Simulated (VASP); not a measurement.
**Sc2CO2: relaxation of the atoms with PBE+D3(BJ)**

The system is Sc2CO2, a slab with vacuum.

```
Sc C O
1.0
     3.41784    0.00000    0.00000
    -1.70892    2.90190    0.00000
     0.00000    0.00000   34.00000
Sc C O
2 1 2
Direct
  0.33333 0.66667 0.53848
  0.66667 0.33333 0.46152
  0.00000 0.00000 0.50000
  0.00000 0.00000 0.56007
  0.00000 0.00000 0.43993
```

The cell was built by a generator and needn't be a form met in nature.

The cell isn't the ideal one: strain along x +0.020, atoms relaxed.

| Property | Result |
| --- | --- |
| Program | VASP 6.6.1 |
| Task | relaxation of the atoms |
| Functional | PBE |
| Dispersion | D3(BJ) |
| Potentials or basis | VASP PAW PBE potentials, release 64 (Sc_sv, C, O) |
| Cutoff | 520 eV |
| k mesh | 9 × 9 × 1 |
| Occupations | gaussian, width 0.02 eV |
| Spin | no spin polarisation |
| Dipole correction | yes |
| Further INCAR settings | ALGO = Fast; EDIFF = 1e-06; IBRION = 2; EDIFFG = -0.01; NSW = 60 |

```
Energy gained by relaxing    : 0.4 meV/atom
Ionic steps                  : 9
Largest force after relaxing : 0.010 eV/Å
Band gap on the k mesh       : 2.04 eV, indirect (least direct gap 2.28 eV)
Dispersion energy per atom   : -0.175 eV
```

Forces on the atoms (eV/Å):
```
Sc   0.000 -0.001  0.006
Sc   0.000  0.001 -0.006
C    0.000  0.000  0.000
O    0.000 -0.003  0.009
O    0.000  0.003 -0.009
```

Step by step:
| step | energy change (eV) | largest force (eV/Å) | pressure (GPa) |
| --- | --- | --- | --- |
| 1 | 0.0000 | 0.1292 | -0.47 |
| 2 | -0.0017 | 0.0280 | -0.46 |
| 3 | -0.0017 | 0.0301 | -0.46 |
| 4 | -0.0018 | 0.0180 | -0.46 |
| 5 | -0.0018 | 0.0280 | -0.45 |
| 6 | -0.0019 | 0.0191 | -0.45 |
| 7 | -0.0020 | 0.0145 | -0.43 |
| 8 | -0.0020 | 0.0174 | -0.43 |
| 9 | -0.0020 | 0.0096 | -0.44 |

Final structure:
```
Sc C O
1.0
     3.41784    0.00000    0.00000
    -1.70892    2.90190    0.00000
     0.00000    0.00000   34.00000
Sc C O
2 1 2
Direct
  0.33338 0.66676 0.53849
  0.66662 0.33324 0.46151
  0.00000 0.00000 0.50000
  0.99756 0.99512 0.55992
  0.00244 0.00488 0.44008
```

Levels at points of the mesh, in eV from the valence-band top:
```csv
k point,band 15,band 16,band 17,band 18,band 19,band 20,band 21,band 22,band 23
"(0.00, 0.00, 0.00)",-3.81,-3.74,-2.55,-0.09,0.00,2.28,3.41,3.45,4.03
```

Run time: 18 min on 1 thread of Intel(R) Xeon(R) 6975P-C (Granite Rapids) (shared host), peak memory 0.64 GiB.
